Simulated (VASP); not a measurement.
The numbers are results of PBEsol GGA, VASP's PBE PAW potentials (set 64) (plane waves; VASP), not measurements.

The input files of a VASP run:

### KPOINTS
```
Automatic
0
gamma
  6 6 9
```

File POSCAR:
```
RuO2
1.0
  4.4695091035   0.0000000000   0.0000000000
  0.0000000000   4.4695091035   0.0000000000
  0.0000000000   0.0000000000   3.0914000438
Ru O
2 4
Cartesian
  0.0000000000   0.0000000000   0.0000000000
  2.2347545518   2.2347545518   1.5457000219
  1.3683017019   1.3683017019   0.0000000000
  3.6030562536   0.8664528499   1.5457000219
  0.8664528499   3.6030562536   1.5457000219
  3.1012074016   3.1012074016   0.0000000000
```

### INCAR
```
SYSTEM=RuO2
PREC=Accurate; ENCUT=520; LREAL=.FALSE.
LASPH=.TRUE.
EDIFF=1E-6; NELM=100; ALGO=Normal
LMAXMIX=4
ISMEAR=1; SIGMA=0.1
GGA=PS
IBRION=2; NSW=60; ISIF=3
EDIFFG=-0.02
LWAVE=.FALSE.; LCHARG=.FALSE.
```

POTCAR, in this order: Ru_pv O (PBE.64 set). Program: vasp_std.

What will the output report for the number of irreducible k-points (NKPTS), number of bands (NBANDS), largest plane-wave count, number of space-group operations, FFT grid (NGX, NGY, NGZ)?

```json
{
 "number of irreducible k-points (NKPTS)": "50",
 "number of bands (NBANDS)": "31",
 "largest_plane_wave_count": "1680",
 "number_of_space_group_operations": "16",
 "FFT grid (NGX, NGY, NGZ)": "36 × 36 × 24"
}
```

The compound is RuO2 in the rutile structure. This run relaxes it. Symmetry was kept, so distortions that lower it aren't found. The start is the result of an earlier pass.
